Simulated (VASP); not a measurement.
OSZICAR of a VASP run on Zr$_{32}$O$_{63}$:

**OSZICAR**
```
       N       E                     dE             d eps       ncg     rms          rms(c)
DAV:   1    -0.110300659749E+04   -0.11030E+04   -0.28792E+01   984   0.969E+00    0.147E+01
DAV:   2    -0.110271786322E+04    0.28873E+00   -0.17545E+00   964   0.281E+00    0.975E+00
DAV:   3    -0.110248893310E+04    0.22893E+00   -0.81327E-01  1072   0.158E+00    0.481E+00
DAV:   4    -0.110247810327E+04    0.10830E-01   -0.12087E-01  1168   0.515E-01    0.244E+00
DAV:   5    -0.110246558968E+04    0.12514E-01   -0.31063E-02  1032   0.268E-01    0.121E+00
DAV:   6    -0.110246384149E+04    0.17482E-02   -0.57672E-03  1032   0.114E-01    0.640E-01
DAV:   7    -0.110246317100E+04    0.67049E-03   -0.89223E-04  1224   0.538E-02    0.355E-01
DAV:   8    -0.110246303712E+04    0.13388E-03   -0.34240E-04  1056   0.324E-02    0.193E-01
DAV:   9    -0.110246302059E+04    0.16523E-04   -0.62787E-05   896   0.151E-02    0.108E-01
DAV:  10    -0.110246302596E+04   -0.53604E-05   -0.24893E-05   624   0.109E-02
   1 F= -.11024630E+04 E0= -.11024630E+04  d E =-.503370E-15
```

### Question
Which electronic solver shows in the log?

### Answer
It is blocked Davidson (ALGO = Normal, or the opening steps of other solvers). The INCAR had ALGO = Normal.

### Question
Can the final energy be trusted as converged?

### Answer
The calculation finished and met its thresholds. It stopped with EDIFF = 1E-5, NELM = 50 (HSE06 screened hybrid, plane waves, VASP's PBE PAW potentials (set 64)).  The supercell is sampled at Γ alone, which is coarse: total energies, pressure and levels can be off, energies of defects by several tenths of an eV.

The cell is a supercell of monoclinic ZrO$_2$ (baddeleyite, P2$_1$/c) with one neutral oxygen vacancy. The cell's shape comes from a PBE relaxation. The run is not spin-polarised, so no state with unpaired spins was tried.
